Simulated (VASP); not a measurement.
# Band-edge properties of Ca2C (Fm-3m)

Wanted: where the band edges of Ca2C lie, how heavy the carriers are and how strain moves the gap. The cell is generated by rule, not measured, and may not be a known phase.

Method: LDA; plane waves and PAW (C, Ca_sv), in the first sound run; inputs show where later runs differ, in VASP 6.6.1.

Report form: the programs' logs are mostly left out.

The structure was built from a prototype and need not be the compound's stable phase.

### 1. Starting point

The structure is cubic, space group Fm-3m (No. 225). Conventional cell: a = 5.875 Å, b = 5.875 Å, c = 5.875 Å, α = 90.00°, β = 90.00°, γ = 90.00°. C has 8 Ca at 2.54 Å nearest. Nearest to Ca lie 4 C at 2.54 Å. Farther neighbours are not listed.

As a file:

```xyz
3
Lattice="0.0000 2.9377 2.9377 2.9377 0.0000 2.9377 2.9377 2.9377 0.0000" Properties=species:S:1:pos:R:3 pbc="T T T"
C     0.0000    0.0000    0.0000
Ca    1.4688    1.4688    1.4688
Ca    4.4065    4.4065    4.4065
```

### 2. Relaxation of the atoms

The cell is kept as given; the atoms are relaxed first, so that no residual force shifts the band edges.

INCAR reads:

```
SYSTEM = Ca2C
PREC = Accurate
ENCUT = 520
EDIFF = 1E-06
NELM = 100
ISMEAR = 0
SIGMA = 0.02
LREAL = .FALSE.
ALGO = Normal
GGA = CA
NBANDS = 18
LORBIT = 11
LWAVE = .FALSE.
LCHARG = .FALSE.
KPAR = 4
IBRION = 2
NSW = 40
ISIF = 2
EDIFFG = -0.005
```

POSCAR reads:

```
Ca2C
1.0
    0.0000000000      2.9376700000      2.9376700000
    2.9376700000      0.0000000000      2.9376700000
    2.9376700000      2.9376700000      0.0000000000
C Ca
1 2
Direct
    0.0000000000      0.0000000000      0.0000000000
    0.2500000000      0.2500000000      0.2500000000
    0.7500000000      0.7500000000      0.7500000000
```

KPOINTS reads:

```
Automatic mesh
0
Gamma
8 8 8
0 0 0
```

Potentials, in the order of the species: C and Ca_sv (LDA family, release 64).

Run with:

```console
$ mpirun -np 4 vasp_std
```

Wall time 8.4 s (4 MPI ranks of AMD EPYC 7R43, shared host); peak memory 0.54 GiB; 31 s of CPU time.

The run keeps the 48 symmetry operations of its start, so it cannot find a distortion of lower symmetry.

The forces vanish from the start, and no atom moves.

Numbers from this step:

```yaml
scf_cycles: 13
electrons: 24
bands: 18
irreducible_k_points: 29
symmetry_operations: 48
free_energy_toten: -13.62 eV
energy_at_zero_smearing: -13.62 eV
fermi_energy: 4.285 eV
pressure: 9.925 GPa
metallic: yes
```

### 3. Bands on a dense mesh

A dense even mesh and a path are solved together, since either alone can miss a band edge.

INCAR: that of step 2 with these lines changed.

```diff
@@ -10,3 +10,3 @@
 GGA = CA
-NBANDS = 18
+NBANDS = 25
 LORBIT = 11
@@ -15,5 +15,2 @@
 KPAR = 4
-IBRION = 2
-NSW = 40
 ISIF = 2
-EDIFFG = -0.005
```

POSCAR is that of step 2.

KPOINTS reads:

```
Automatic mesh
0
Gamma
12 12 12
0 0 0
```

KPOINTS_OPT reads:

```
Line mode
24
Line-mode
Reciprocal
  0.00000000   0.00000000   0.00000000 GAMMA
  0.50000000   0.00000000   0.50000000 X

  0.50000000   0.00000000   0.50000000 X
  0.50000000   0.25000000   0.75000000 W

  0.50000000   0.25000000   0.75000000 W
  0.37500000   0.37500000   0.75000000 K

  0.37500000   0.37500000   0.75000000 K
  0.00000000   0.00000000   0.00000000 GAMMA

  0.00000000   0.00000000   0.00000000 GAMMA
  0.50000000   0.50000000   0.50000000 L

  0.50000000   0.50000000   0.50000000 L
  0.62500000   0.25000000   0.62500000 U

  0.62500000   0.25000000   0.62500000 U
  0.50000000   0.25000000   0.75000000 W

  0.50000000   0.25000000   0.75000000 W
  0.50000000   0.50000000   0.50000000 L

  0.50000000   0.50000000   0.50000000 L
  0.37500000   0.37500000   0.75000000 K

  0.62500000   0.25000000   0.62500000 U
  0.50000000   0.00000000   0.50000000 X
```

Run with:

```console
$ mpirun -np 4 vasp_std
```

Wall time 59 s (4 MPI ranks); peak memory 0.88 GiB.

Numbers from this step:

```
bands                : 25
irreducible k-points : 72
Fermi energy         : 4.282 eV
```

Electronic bands along the path, in eV, zero at the Fermi level; # counts the bands kept:

| point | #1 | #2 | #3 | #4 | #5 | #6 | #7 | #8 |
| --- | --- | --- | --- | --- | --- | --- | --- | --- |
| Γ | -8.68 | -1.69 | -1.69 | -1.69 | 1.41 | 1.47 | 1.47 | 6.53 |
| 0.52 of the way | -8.09 | -2.58 | -0.81 | -0.81 | 1.45 | 1.96 | 4.21 | 4.60 |
| X | -7.68 | -2.33 | -0.05 | 0.01 | 0.01 | 2.48 | 2.51 | 5.13 |
| 0.48 of the way | -7.66 | -2.05 | -0.38 | -0.04 | 0.03 | 2.70 | 2.74 | 4.84 |
| W | -7.64 | -1.26 | -1.26 | -0.05 | 0.09 | 3.03 | 3.03 | 4.54 |
| 0.48 of the way | -7.65 | -1.61 | -0.92 | -0.11 | 0.16 | 2.99 | 3.02 | 4.35 |
| K | -7.66 | -1.76 | -0.74 | -0.21 | 0.24 | 2.96 | 3.01 | 4.31 |
| 0.48 of the way | -8.04 | -2.17 | -1.10 | -0.95 | 1.75 | 2.41 | 3.25 | 5.25 |
| Γ | -8.68 | -1.69 | -1.69 | -1.69 | 1.41 | 1.47 | 1.47 | 6.53 |
| 0.48 of the way | -8.26 | -2.16 | -1.28 | -1.28 | 1.96 | 1.96 | 3.08 | 4.85 |
| L | -7.81 | -2.05 | -0.70 | -0.70 | 2.70 | 3.03 | 3.03 | 4.73 |
| 0.48 of the way | -7.75 | -1.81 | -0.91 | -0.54 | 1.28 | 3.24 | 3.54 | 3.99 |
| U | -7.66 | -1.76 | -0.74 | -0.21 | 0.24 | 2.96 | 3.01 | 4.31 |
| 0.52 of the way | -7.65 | -1.61 | -0.92 | -0.11 | 0.16 | 2.99 | 3.02 | 4.35 |
| W | -7.64 | -1.26 | -1.26 | -0.05 | 0.09 | 3.03 | 3.03 | 4.54 |
| 0.52 of the way | -7.73 | -1.74 | -0.98 | -0.47 | 1.07 | 3.27 | 3.54 | 3.72 |
| L | -7.81 | -2.05 | -0.70 | -0.70 | 2.70 | 3.03 | 3.03 | 4.73 |
| 0.48 of the way | -7.75 | -1.81 | -0.91 | -0.54 | 1.28 | 3.24 | 3.54 | 3.99 |
| K | -7.66 | -1.76 | -0.74 | -0.21 | 0.24 | 2.96 | 3.01 | 4.31 |
| jump to U | -7.66 | -1.76 | -0.74 | -0.21 | 0.24 | 2.96 | 3.01 | 4.31 |
| 0.48 of the way | -7.67 | -2.16 | -0.22 | -0.05 | 0.02 | 2.62 | 2.67 | 4.87 |
| X | -7.68 | -2.33 | -0.05 | 0.01 | 0.01 | 2.48 | 2.51 | 5.13 |

Of the projections kept (C, Ca), the largest for each band there; the rest of the weight can lie on other orbitals:

```csv
point,#1,#2,#3,#4,#5,#6,#7,#8
Γ,C 0.84,Ca 0.54,Ca 0.54,Ca 0.54,C 0.62,Ca 1.00,Ca 1.00,Ca 0.56
X,C 0.82,Ca 0.53,Ca 0.98,C 0.71,C 0.71,Ca 1.00,Ca 1.00,Ca 1.00
W,C 0.82,C 0.55,C 0.54,C 0.71,Ca 0.88,Ca 0.95,Ca 0.95,Ca 0.96
K,C 0.82,C 0.51,C 0.58,C 0.66,Ca 0.87,Ca 0.92,Ca 1.00,Ca 1.00
Γ,C 0.84,Ca 0.54,Ca 0.54,Ca 0.54,C 0.62,Ca 1.00,Ca 1.00,Ca 0.56
L,C 0.82,Ca 0.53,C 0.58,C 0.58,Ca 0.66,Ca 1.00,Ca 1.00,Ca 0.99
```

At 9.9 GPa the cell is away from the equilibrium volume of this level: left free, it would expand.

### 4. Bands with spin-orbit coupling

This step: LDA, spin-orbit coupling; plane waves and PAW (C, Ca_sv); invented cell (VASP 6.6.1).

Spin-orbit coupling can split and shift the band edges, more so for heavy elements, so the bands are solved again with spinors.

INCAR: that of step 3 with these lines changed.

```diff
@@ -10,3 +10,8 @@
 GGA = CA
-NBANDS = 25
+LNONCOLLINEAR = .TRUE.
+MAGMOM = 0 0 0 0 0 0 0 0 0
+NBANDS = 36
+GGA_COMPAT = .FALSE.
+LASPH = .TRUE.
+LSORBIT = .TRUE.
 LORBIT = 11
```

POSCAR is that of step 3.

KPOINTS reads:

```
Automatic mesh
0
Gamma
8 8 8
0 0 0
```

KPOINTS_OPT: that of step 3 with these lines changed.

```diff
@@ -1,3 +1,3 @@
 Line mode
-24
+16
 Line-mode
```

Run with:

```console
$ mpirun -np 4 vasp_ncl
```

The job ended after 2.5 min (4 MPI ranks; peak memory 1.3 GiB).

Numbers from this step:

| Property | Result |
| --- | --- |
| SCF cycles | 14 |
| bands | 36 |
| irreducible k-points | 29 |
| free energy (TOTEN) | -13.63 eV |
| energy at zero smearing | -13.63 eV |
| Fermi energy | 4.284 eV |
| pressure | 9.924 GPa |

The spin moment in the PAW sphere vanishes on all atoms.

On-site spin-orbit energy by atom:

```
atom  on-site spin-orbit energy (eV)
  C1                          0.0000
 Ca2                         -0.0064
 Ca3                         -0.0064
```

Electronic bands along the path, in eV, zero at the Fermi level; # counts the bands kept:

| point | #3 | #4 | #5 | #6 | #7 | #8 | #9 | #10 |
| --- | --- | --- | --- | --- | --- | --- | --- | --- |
| Γ | -1.70 | -1.70 | -1.70 | -1.70 | -1.70 | -1.70 | 1.41 | 1.41 |
| 0.53 of the way | -2.59 | -2.59 | -0.80 | -0.80 | -0.78 | -0.78 | 1.42 | 1.42 |
| X | -2.34 | -2.34 | -0.05 | -0.05 | -0.01 | -0.01 | 0.01 | 0.01 |
| 0.47 of the way | -2.07 | -2.07 | -0.37 | -0.37 | -0.04 | -0.04 | 0.03 | 0.03 |
| W | -1.27 | -1.27 | -1.27 | -1.27 | -0.06 | -0.06 | 0.09 | 0.09 |
| 0.47 of the way | -1.61 | -1.61 | -0.93 | -0.93 | -0.12 | -0.12 | 0.16 | 0.16 |
| K | -1.76 | -1.76 | -0.74 | -0.74 | -0.22 | -0.22 | 0.23 | 0.23 |
| 0.53 of the way | -2.21 | -2.21 | -1.22 | -1.22 | -1.04 | -1.04 | 1.79 | 1.79 |
| Γ | -1.70 | -1.70 | -1.70 | -1.70 | -1.70 | -1.70 | 1.41 | 1.41 |
| 0.47 of the way | -2.16 | -2.16 | -1.31 | -1.31 | -1.30 | -1.30 | 1.93 | 1.93 |
| L | -2.06 | -2.06 | -0.72 | -0.72 | -0.70 | -0.70 | 2.70 | 2.70 |
| 0.53 of the way | -1.77 | -1.77 | -0.95 | -0.95 | -0.51 | -0.51 | 1.12 | 1.12 |
| U | -1.76 | -1.76 | -0.74 | -0.74 | -0.22 | -0.22 | 0.23 | 0.23 |
| 0.47 of the way | -1.65 | -1.65 | -0.89 | -0.89 | -0.13 | -0.13 | 0.17 | 0.17 |
| W | -1.27 | -1.27 | -1.27 | -1.27 | -0.06 | -0.06 | 0.09 | 0.09 |
| 0.53 of the way | -1.75 | -1.75 | -0.98 | -0.98 | -0.49 | -0.49 | 1.10 | 1.10 |
| L | -2.06 | -2.06 | -0.72 | -0.72 | -0.70 | -0.70 | 2.70 | 2.70 |
| 0.47 of the way | -1.83 | -1.83 | -0.91 | -0.91 | -0.55 | -0.55 | 1.31 | 1.31 |
| K | -1.76 | -1.76 | -0.74 | -0.74 | -0.22 | -0.22 | 0.23 | 0.23 |
| jump to U | -1.76 | -1.76 | -0.74 | -0.74 | -0.22 | -0.22 | 0.23 | 0.23 |
| 0.53 of the way | -2.20 | -2.20 | -0.19 | -0.19 | -0.04 | -0.04 | 0.00 | 0.00 |
| X | -2.34 | -2.34 | -0.05 | -0.05 | -0.01 | -0.01 | 0.01 | 0.01 |

Of the projections kept (C, Ca), the largest for each band there; the rest of the weight can lie on other orbitals:

```csv
point,#3,#4,#5,#6,#7,#8,#9,#10
Γ,Ca 0.54,Ca 0.54,Ca 0.54,Ca 0.54,Ca 0.54,Ca 0.54,C 0.62,C 0.62
X,Ca 0.53,Ca 0.53,Ca 0.98,Ca 0.98,C 0.71,C 0.71,C 0.71,C 0.71
W,C 0.55,C 0.55,C 0.55,C 0.55,C 0.71,C 0.71,Ca 0.89,Ca 0.89
K,C 0.51,C 0.51,C 0.58,C 0.58,C 0.66,C 0.66,Ca 0.87,Ca 0.87
Γ,Ca 0.54,Ca 0.54,Ca 0.54,Ca 0.54,Ca 0.54,Ca 0.54,C 0.62,C 0.62
L,Ca 0.53,Ca 0.53,C 0.58,C 0.58,C 0.58,C 0.58,Ca 0.66,Ca 0.66
```

### 5. Orbitals for bands with HSE06

This step: PBE; plane waves and PAW (C, Ca_sv); invented cell (VASP 6.6.1).

The hybrid starts from PBE orbitals, which saves many expensive cycles.

INCAR reads:

```
SYSTEM = Ca2C
PREC = Accurate
ENCUT = 520
EDIFF = 1E-05
NELM = 100
ISMEAR = 0
SIGMA = 0.02
LREAL = .FALSE.
ALGO = Normal
GGA = PE
NBANDS = 18
LORBIT = 11
LWAVE = .TRUE.
LCHARG = .FALSE.
KPAR = 4
```

POSCAR is that of step 4.

KPOINTS reads:

```
Automatic mesh
0
Gamma
4 4 4
0 0 0
```

Run with:

```console
$ mpirun -np 4 vasp_std
```

Wall time 4.4 s (4 MPI ranks); peak memory 0.59 GiB; 15 s of CPU time.

The k-mesh is coarse for a metal. The PAW data sets were made with LDA, a small mismatch for this functional.

Numbers from this step:

```yaml
scf_cycles: 13
bands: 18
irreducible_k_points: 8
free_energy_toten: -11.50 eV
energy_at_zero_smearing: -11.50 eV
fermi_energy: 4.554 eV
pressure: 16.14 GPa
```

### 6. Bands with HSE06

This step: HSE06; plane waves and PAW (C, Ca_sv); invented cell (VASP 6.6.1).

A quarter of screened exact exchange corrects much of the semilocal gap error; its cost forces a coarser mesh.

INCAR reads:

```
SYSTEM = Ca2C
PREC = Accurate
ENCUT = 520
EDIFF = 1E-06
NELM = 100
ISMEAR = 0
SIGMA = 0.02
LREAL = .FALSE.
ALGO = Normal
LHFCALC = .TRUE.
AEXX = 0.25
GGA = PE
HFSCREEN = 0.2
LASPH = .TRUE.
NBANDS = 18
PRECFOCK = Fast
LORBIT = 11
LWAVE = .FALSE.
LCHARG = .FALSE.
KPAR = 4
ISIF = 2
```

POSCAR is that of step 5.

KPOINTS is that of step 5.

KPOINTS_OPT: that of step 4 with these lines changed.

```diff
@@ -1,3 +1,3 @@
 Line mode
-16
+8
 Line-mode
```

The WAVECAR or CHGCAR of an earlier step is read.

Run with:

```console
$ mpirun -np 4 vasp_std
```

Elapsed: 16 min, on 4 MPI ranks; peak memory 1.1 GiB; 65 min of CPU time.

The k-mesh is coarse for exact exchange; levels may shift by about 0.1 eV on a finer one.

Numbers from this step:

```yaml
scf_cycles: 9
free_energy_toten: -12.57 eV
fermi_energy: 4.329 eV
pressure: 16.59 GPa
metallic: no
least_gap_on_mesh_and_path: 0.6206 eV
least_direct_gap_on_mesh_and_path: 0.6208 eV
valence_top_at_k: 0.5, 0.5, 0
conduction_bottom_at_k: 0.5, 0, 0.5
least_direct_gap_at_k: 0.5, 0.5, 0
```

Electronic bands along the path, in eV, zero at the valence-band top; v1 is the highest filled band, c1 the lowest empty one:

| point | v4 | v3 | v2 | v1 | c1 | c2 | c3 | c4 |
| --- | --- | --- | --- | --- | --- | --- | --- | --- |
| Γ | -9.99 | -1.73 | -1.73 | -1.73 | 2.06 | 2.85 | 2.85 | 8.09 |
| 0.57 of the way | -9.25 | -2.74 | -0.70 | -0.70 | 2.22 | 3.52 | 5.67 | 5.70 |
| X | -8.87 | -2.47 | 0.00 | 0.00 | 0.62 | 3.88 | 4.05 | 6.60 |
| 0.43 of the way | -8.86 | -2.23 | -0.33 | -0.06 | 0.73 | 4.07 | 4.23 | 6.30 |
| W | -8.85 | -1.33 | -1.33 | -0.13 | 0.88 | 4.50 | 4.50 | 5.87 |
| 0.43 of the way | -8.86 | -1.68 | -1.00 | -0.15 | 0.94 | 4.41 | 4.56 | 5.72 |
| K | -8.87 | -1.87 | -0.82 | -0.20 | 1.02 | 4.34 | 4.59 | 5.64 |
| 0.57 of the way | -9.46 | -2.34 | -1.29 | -1.14 | 3.06 | 3.44 | 4.25 | 6.17 |
| Γ | -9.99 | -1.73 | -1.73 | -1.73 | 2.06 | 2.85 | 2.85 | 8.09 |
| 0.43 of the way | -9.61 | -2.25 | -1.38 | -1.38 | 3.23 | 3.23 | 3.69 | 6.36 |
| L | -9.04 | -2.30 | -0.71 | -0.71 | 3.82 | 4.30 | 4.30 | 6.23 |
| 0.43 of the way | -8.98 | -2.06 | -0.91 | -0.57 | 2.40 | 4.53 | 5.07 | 5.60 |
| U | -8.87 | -1.87 | -0.82 | -0.20 | 1.02 | 4.34 | 4.59 | 5.64 |
| 0.57 of the way | -8.86 | -1.68 | -1.00 | -0.15 | 0.94 | 4.41 | 4.56 | 5.72 |
| W | -8.85 | -1.33 | -1.33 | -0.13 | 0.88 | 4.50 | 4.50 | 5.87 |
| 0.57 of the way | -8.97 | -1.98 | -0.97 | -0.51 | 2.17 | 4.60 | 5.11 | 5.20 |
| L | -9.04 | -2.30 | -0.71 | -0.71 | 3.82 | 4.30 | 4.30 | 6.26 |
| 0.43 of the way | -8.98 | -2.06 | -0.91 | -0.57 | 2.40 | 4.53 | 5.07 | 5.60 |
| K | -8.87 | -1.87 | -0.82 | -0.20 | 1.02 | 4.34 | 4.59 | 5.64 |
| jump to U | -8.87 | -1.87 | -0.82 | -0.20 | 1.02 | 4.34 | 4.59 | 5.64 |
| 0.57 of the way | -8.87 | -2.35 | -0.17 | -0.04 | 0.69 | 3.98 | 4.15 | 6.39 |
| X | -8.87 | -2.47 | 0.00 | 0.00 | 0.62 | 3.88 | 4.05 | 6.60 |

Of the projections kept (C, Ca), the largest for each band there; the rest of the weight can lie on other orbitals:

```
point      v4       v3       v2       v1       c1       c2       c3       c4
    Γ  C 0.85  Ca 0.51  Ca 0.51  Ca 0.51   C 0.63  Ca 1.00  Ca 1.00  Ca 0.58
    X  C 0.83   C 0.51   C 0.71   C 0.71  Ca 0.99  Ca 1.00  Ca 1.00  Ca 1.00
    W  C 0.83   C 0.58   C 0.58   C 0.71  Ca 0.89  Ca 0.96  Ca 0.96  Ca 0.97
    K  C 0.83   C 0.54   C 0.62   C 0.67  Ca 0.88  Ca 0.93  Ca 1.00  Ca 1.00
    Γ  C 0.85  Ca 0.51  Ca 0.51  Ca 0.51   C 0.63  Ca 1.00  Ca 1.00  Ca 0.58
    L  C 0.83   C 0.50   C 0.60   C 0.60  Ca 0.64  Ca 1.00  Ca 1.00  Ca 0.95
```

At this level the gap is 0.62 eV.

### 7. Outcome

```yaml
gap_lda: none
gap_with_spin_orbit_coupling: none
gap_hse06_without_spin_orbit_coupling: 0.621 eV
```

**Reading.** At this level the bands overlap or touch. HSE06, on a coarser mesh, gives 0.62 eV, a gap that the semilocal functional misses. Masses were not obtained, since there is no gap at this level. The strain response was not obtained, since there is no gap at this level.

[Lines on the potential files, build, host, timing and source positions are cut from VASP's logs without a mark.]

[Logs are printed without paths, hosts, clocks, repeated set-up lines and the standing remarks that a program may print on its own settings, such as how far it seeks lower states.]

[Hosts, paths, dates, database ids (printed as entryN), source tags and the programs' standing remarks are cut or masked in the printed files.]

[In band tables of VASP the shares of atoms and orbitals are scaled to a sum of 1 inside the atoms' spheres.]

[Gaps and slopes under strain along one axis are those of the sampled path and mesh points; where strain splits equal valleys, another of them can be the edge.]
